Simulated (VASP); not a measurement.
# SiBr2 (P-3m1) in VASP: single point with PBEsol

Aim: the single point of SiBr2 with PBEsol.

Everything below comes from runs of VASP 6.6.1. Logs are shortened: lines on timing, memory, paths and dates and some standing lists are left out, and cuts for length are marked.

**1. The cell of the first run**

It takes space group P-3m1 (No. 164, trigonal). Conventional cell: a = 3.896 Å, b = 3.896 Å, c = 6.446 Å, α = 90.00°, β = 90.00°, γ = 120.00°. Si (site symmetry -3m) has 6 Br at 2.74 Å within 3.6 Å. Br (site symmetry 3m) has 3 Si at 2.74 Å within 3.6 Å.

**2. Single point, PBEsol**

File INCAR:

```
PREC = Accurate
ENCUT = 500
EDIFF = 1E-6
ISMEAR = 1
SIGMA = 0.02
LREAL = F
LASPH = T
NELM = 120
ALGO = Normal
ISIF = 2
LWAVE = F
LCHARG = T
GGA = PS
LELF = T
LVHAR = T
NBANDS = 16
GGA_COMPAT = F
```

File KPOINTS:

```
Automatic mesh
0
Gamma
  7 7 4
```

File POSCAR:

```
SiBr2
1.0
    3.8959220995      0.0000000000      0.0000000000
   -1.9479610498      3.3739675093      0.0000000000
    0.0000000000      0.0000000000      6.4464973751
Si Br
1 2
Direct
    0.0000000000      0.0000000000      0.0000000000
    0.3333333333      0.6666666667      0.2426896881
    0.6666666667      0.3333333333      0.7573103119
```

Potentials or basis: VASP PAW PBE potentials, release 64 (Si, Br).

Launch:

```bash
cat potpaw_PBE.64/Si/POTCAR potpaw_PBE.64/Br/POTCAR > POTCAR
mpirun -np 1 vasp_std > vasp.out
```

OUTCAR:

```text
PREC = Accurate
   ENCUT = 500
   EDIFF = 1E-6
   ISMEAR = 1
   LREAL = F
   LASPH = T
   NELM = 120
   ISIF = 2
   GGA = PS

 ion  position               nearest neighbor table
   1  0.000  0.000  0.000-   2 2.74   3 2.74   2 2.74   3 2.74   3 2.74   2 2.74
   2  0.333  0.667  0.243-   1 2.74   1 2.74   1 2.74
   3  0.667  0.333  0.757-   1 2.74   1 2.74   1 2.74

  LATTYP: Found a hexagonal cell.
 ALAT       =     3.8959220995
 C/A-ratio  =     1.6546782021

  Lattice vectors:

 A1 = (   3.8959220995,   0.0000000000,   0.0000000000)
 A2 = (  -1.9479610498,   3.3739675093,   0.0000000000)
 A3 = (   0.0000000000,   0.0000000000,   6.4464973751)

Analysis of symmetry for initial positions (statically):
=====================================================================
 Subroutine PRICEL returns:
 Original cell was already a primitive cell.

 Routine SETGRP: Setting up the symmetry group for a
 hexagonal supercell.

 Subroutine GETGRP returns: Found 12 space group operations
 (whereof 12 operations were pure point group operations)
 out of a pool of 24 trial point group operations.

The static configuration has the point symmetry D_3d.

Analysis of symmetry for dynamics (positions and initial velocities):
=====================================================================
 Subroutine PRICEL returns:
 Original cell was already a primitive cell.

 Routine SETGRP: Setting up the symmetry group for a
 hexagonal supercell.

 Subroutine GETGRP returns: Found 12 space group operations
 (whereof 12 operations were pure point group operations)
 out of a pool of 24 trial point group operations.

The dynamic configuration has the point symmetry D_3d.

 Subroutine INISYM returns: Found 12 space group operations
 (whereof 12 operations are pure point group operations),
 and found     1 'primitive' translations

----------------------------------------------------------------------------------------

                                     Primitive cell

  volume of cell :      84.7374

  direct lattice vectors                    reciprocal lattice vectors
     3.895922099  0.000000000  0.000000000     0.256678644  0.148193484  0.000000000
    -1.947961050  3.373967509  0.000000000     0.000000000  0.296386968  0.000000000
     0.000000000  0.000000000  6.446497375     0.000000000  0.000000000  0.155122998

  length of vectors
     3.895922099  3.895922099  6.446497375     0.296386968  0.296386968  0.155122998

  position of ions in fractional coordinates (direct lattice)
     0.000000000  0.000000000  0.000000000
     0.333333333  0.666666667  0.242689688
     0.666666667  0.333333333  0.757310312

  ion indices of the primitive-cell ions
   primitive index   ion index
                 1           1
                 2           2
                 3           3

----------------------------------------------------------------------------------------

 KPOINTS: Automatic mesh

Automatic generation of k-mesh.
 Grid dimensions read from file:
 generate k-points for:    7    7    4

 Generating k-lattice:

  Cartesian coordinates                     Fractional coordinates (reciprocal lattice)
     0.036668378  0.021170498  0.000000000     0.142857143  0.000000000  0.000000000
     0.000000000  0.042340995  0.000000000     0.000000000  0.142857143  0.000000000
     0.000000000  0.000000000  0.038780750     0.000000000  0.000000000  0.250000000

  Length of vectors
     0.042340995  0.042340995  0.038780750

  Shift w.r.t. Gamma in fractional coordinates (k-lattice)
     0.000000000  0.000000000  0.000000000

 Subroutine IBZKPT returns following result:
 ===========================================

 Found     28 irreducible k-points:

 Following reciprocal coordinates:
            Coordinates               Weight
  0.000000  0.000000  0.000000      1.000000
  0.142857  0.000000  0.000000      6.000000
  0.285714  0.000000  0.000000      6.000000
  0.428571  0.000000  0.000000      6.000000
  0.142857  0.142857  0.000000      6.000000
  0.285714  0.142857  0.000000     12.000000
[... 16 lines left out ...]
  0.285714  0.000000  0.500000      6.000000
  0.428571  0.000000  0.500000      6.000000
 [... further k-points ...]
   k-points           NKPTS =     28   k-points in BZ     NKDIM =     28   number of bands    NBANDS=     16
   number of dos      NEDOS =    301   number of ions     NIONS =      3
   total plane-waves  NPLWV =  37632
   dimension x,y,z NGX =    28 NGY =   28 NGZ =   48
   dimension x,y,z NGXF=    56 NGYF=   56 NGZF=   96
   ions per type =               1   2
   NGX,Y,Z   is equivalent  to a cutoff of  11.95, 11.95, 12.38 a.u.
   NGXF,Y,Z  is equivalent  to a cutoff of  23.90, 23.90, 24.76 a.u.
 SYSTEM =  unknown system
   PREC   = accura    normal or accurate (medium, high low for compatibility)
   ISTART =      0    job   : 0-new  1-cont  2-samecut
   ICHARG =      2    charge: 1-file 2-atom 10-const
   ISPIN  =      1    spin polarized calculation?
   LNONCOLLINEAR =      F non collinear calculations
   LSORBIT =      F    spin-orbit coupling
   LASPH  =      T    aspherical Exc in radial PAW
   ENCUT  =  500.0 eV  36.75 Ry    6.06 a.u.   7.10  7.10 11.75*2*pi/ulx,y,z
   NELM   =    120;   NELMIN=  2; NELMDL= -5     # of ELM steps
   EDIFF  = 0.1E-05   stopping-criterion for ELM
   LREAL  =      F    real-space projection
   EDIFFG = 0.1E-04   stopping-criterion for IOM
   NSW    =      0    number of steps for IOM
   IBRION =     -1    ionic relax: 0-MD 1-quasi-New 2-CG
   NFREE  =      0    steps in history (QN), initial steepest desc. (CG)
   ISIF   =      2    stress and relaxation
   ISYM   =      2    0-nonsym 1-usesym 2-fastsym
   POTIM  = 0.5000    time-step for ionic-motion
   TEBEG  =    0.0;   TEEND  =   0.0 temperature during run
   PSTRESS=    0.0 pullay stress
   NELECT =      18.0000    total number of electrons
   NUPDOWN=      -1.0000    fix difference up-down
   EMIN   =  10.00;   EMAX   =-10.00  energy-range for DOS
   EFERMI =   0.00;   METHOD = LEGACY
   ISMEAR =     1;   SIGMA  =   0.02  broadening in eV -4-tet -1-fermi 0-gaus
   EFERMI_NEDOS =   21; number of points for ismear=-14 and -15
   IALGO  =     38    algorithm
   IMIX   =      4    mixing-type and parameters
     AMIX     =   0.40;   BMIX     =  1.00
     AMIX_MAG =   1.60;   BMIX_MAG =  1.00
  volume/ion in A,a.u.               =      28.25       190.61
  Fermi-wavevector in a.u.,A,eV,Ry     =   0.976804  1.845892 12.981940  0.954146
  Thomas-Fermi vector in A             =   2.107451
   LORBIT       =      0    0 simple, 1 ext, 2 COOP (PROOUT), +10 PAW based schemes
   GGA     = PS    functional components
   LHFCALC =     F    Hartree Fock is set to
   AEXX    =    0.0000 exact exchange contribution
   IVDW    =     0    specifies the selected vdW correction
   LEPSILON=     F    determine dielectric tensor
   LRPA    =     F    only Hartree local field effects (RPA)
 non-spin polarized calculation
 Methfessel and Paxton  Order N= 1 SIGMA  =   0.02
  energy-cutoff  :      500.00
  volume of cell :       84.74
 maximum number of plane-waves:      2172
   NGX = 15   NGY = 15   NGZ = 23

 number of electron      17.9999999 magnetization

 Free energy of the ion-electron system (eV)
  ---------------------------------------------------
  ext. energy  EPLUGINS =         0.00000000
  ---------------------------------------------------
  free energy    TOTEN  =       -10.35345209 eV

  energy without entropy =      -10.35357286  energy(sigma->0) =      -10.35349235

 E-fermi :   2.0361     XC(G=0):  -8.6051

 val. band max:        2.0231694016   @ k =   0.1429   0.0000   0.5000
 cond. band min:       3.6016132101   @ k =   0.0000   0.0000   0.5000
 fundamental gap:      1.5784438084
 Fermi energy:         2.0361301433

 k-point     1 :       0.0000    0.0000    0.0000
  band No.  band energies     occupation
      1     -13.4852      2.00000
      2     -12.7615      2.00000
      3      -4.8892      2.00000
      4      -0.1277      2.00000
      5      -0.1277      2.00000
      6      -0.0828      2.00000
[... 8 lines left out ...]
     15       9.7440      0.00000
     16       9.7440      0.00000

 k-point     2 :       0.1429    0.0000    0.0000
  band No.  band energies     occupation
      1     -13.3788      2.00000
      2     -12.7147      2.00000
      3      -4.8752      2.00000
      4      -1.2786      2.00000
      5      -0.6797      2.00000
      6      -0.5812      2.00000
[... 8 lines left out ...]
     15       9.6698      0.00000
     16      10.1285      0.00000

 k-point     3 :       0.2857    0.0000    0.0000
  band No.  band energies     occupation
      1     -13.1083      2.00000
      2     -12.6189      2.00000
      3      -4.9949      2.00000
      4      -2.3456      2.00000
      5      -1.5118      2.00000
      6      -1.0795      2.00000
[... 8 lines left out ...]
     15      10.0881      0.00000
     16      11.1941      0.00000

 k-point     4 :       0.4286    0.0000    0.0000
  band No.  band energies     occupation
      1     -12.8249      2.00000
      2     -12.5824      2.00000
      3      -5.2976      2.00000
      4      -2.8156      2.00000
      5      -1.7176      2.00000
      6      -1.3774      2.00000
[... 8 lines left out ...]
     15      11.2154      0.00000
     16      12.8486      0.00000
[... 324 lines left out ...]
 k-point    22 :       0.1429    0.0000    0.5000
  band No.  band energies     occupation
      1     -13.2770      2.00000
      2     -12.8442      2.00000
      3      -4.6675      2.00000
      4      -1.1886      2.00000
      5      -0.7831      2.00000
      6      -0.5134      2.00000
[... 8 lines left out ...]
     15       9.6528      0.00000
     16       9.9707      0.00000

 k-point    23 :       0.2857    0.0000    0.5000
  band No.  band energies     occupation
      1     -13.0258      2.00000
      2     -12.7152      2.00000
      3      -4.9712      2.00000
      4      -2.3501      2.00000
      5      -1.0519      2.00000
      6      -0.9837      2.00000
[... 8 lines left out ...]
     15      10.2218      0.00000
     16      11.2492      0.00000

 k-point    24 :       0.4286    0.0000    0.5000
  band No.  band energies     occupation
      1     -12.7747      2.00000
      2     -12.6334      2.00000
      3      -5.3347      2.00000
      4      -3.0520      2.00000
      5      -1.2725      2.00000
      6      -1.1987      2.00000
[... 8 lines left out ...]
     15      10.8898      0.00000
     16      11.6267      0.00000

 [... further k-points ...]

------------------------ aborting loop because EDIFF is reached ----------------------------------------

  FORCE on cell =-STRESS in cart. coord.  units (eV):
  Direction    XX          YY          ZZ          XY          YZ          ZX
  --------------------------------------------------------------------------------------
  -------------------------------------------------------------------------------------
  Total        0.0248560      0.0248560      0.0355363     -0.0000000     -0.0000000      0.0000000
  in kB        0.4699670      0.4699670      0.6719050     -0.0000000     -0.0000000      0.0000000
  external PRESSURE =       0.5372797 kB  Pullay stress =       0.0000000 kB

 VOLUME and BASIS-vectors are now :
 -----------------------------------------------------------------------------
  energy-cutoff  :      500.00
  volume of cell :       84.74
      direct lattice vectors                 reciprocal lattice vectors
     3.895922099  0.000000000  0.000000000     0.256678644  0.148193484  0.000000000
    -1.947961050  3.373967509  0.000000000     0.000000000  0.296386968  0.000000000
     0.000000000  0.000000000  6.446497375     0.000000000  0.000000000  0.155122998

 POSITION                                       TOTAL-FORCE (eV/Angst)
 -----------------------------------------------------------------------------------
      0.00000      0.00000      0.00000         0.000000      0.000000      0.000000
     -0.00000      2.24931      1.56450        -0.000000      0.000000      0.010641
      1.94796      1.12466      4.88200         0.000000      0.000000     -0.010641
 -----------------------------------------------------------------------------------
    total drift:                                0.000000     -0.000000      0.000000

  FREE ENERGIE OF THE ION-ELECTRON SYSTEM (eV)
  ---------------------------------------------------
  free  energy   TOTEN  =       -10.3534520928 eV

  energy  without entropy=      -10.3535728609  energy(sigma->0) =      -10.35349235
```

Wall time 42 s (1 thread of Intel Xeon 8481C, shared host); peak memory 0.19 GiB.

What came out:

```yaml
Free_energy: -10.3535 eV
Pressure: 0.1 GPa
Largest_force: 0.011 eV/Å
Band_gap_on_the_k_mesh: 1.58 eV (least direct gap 1.71 eV)
```

Forces on the atoms (eV/Å):
```
Si   0.000  0.000  0.000
Br   0.000  0.000  0.011
Br   0.000  0.000 -0.011
```

Caveat: the PAW data sets were made with another functional, which shifts forces and pressure a little; this functional lacks dispersion, which binds layers or chains, so the pressure and a relaxed spacing across them are unreliable. A k mesh can miss the band edges.
